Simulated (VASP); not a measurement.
A convergence study with VASP on WSe2 (2H layered): one setting is varied, all else stays as given below, so the limit is that of these other settings. Each run relaxes cell and ions from the cell shown. The basis is that of the starting cell, so low cut-offs carry a Pulay error.

```
CELL_PARAMETERS angstrom
      1.64000    -2.84056     0.00000
      1.64000     2.84056     0.00000
      0.00000     0.00000    12.96000
ATOMIC_POSITIONS crystal
  W  0.33333 0.66667 0.25000
  W  0.66667 0.33333 0.75000
  Se 0.33333 0.66667 0.87900
  Se 0.66667 0.33333 0.37900
  Se 0.66667 0.33333 0.12100
  Se 0.33333 0.66667 0.62100
```

Calculation: PBEsol GGA, VASP's PBE PAW potentials (set 64) (plane waves; VASP). The tightest run used: 700 eV cut-off, 7×7×2 Γ-centred mesh, Gaussian smearing of 0.050 eV, potentials W_sv Se.

| setting | relaxed volume (Å³/atom) | E (eV/atom) | plane waves |
|---|---|---|---|
| ENCUT = 150 | 16.911 | -8.0761 | 523 |
| ENCUT = 200 | 19.258 | -7.7576 | 792 |
| ENCUT = 250 | 20.140 | -7.7573 | 1114 |
| ENCUT = 300 | 20.252 | -7.7575 | 1444 |
| ENCUT = 350 | 20.346 | -7.7576 | 1823 |

Q: These are the cheaper rows. Estimate the results at ENCUT = 700, and how far the last row shown lies from them.

A: 
```json
[
 {"quantity": "relaxed volume (Å³/atom)", "tightest run": "20.499", "last row shown is off by": "-0.153"},
 {"quantity": "E (eV/atom)", "tightest run": "-7.7589", "last row shown is off by": "0.0013"}
]
```

The compound is WSe2 in the 2H layered structure.
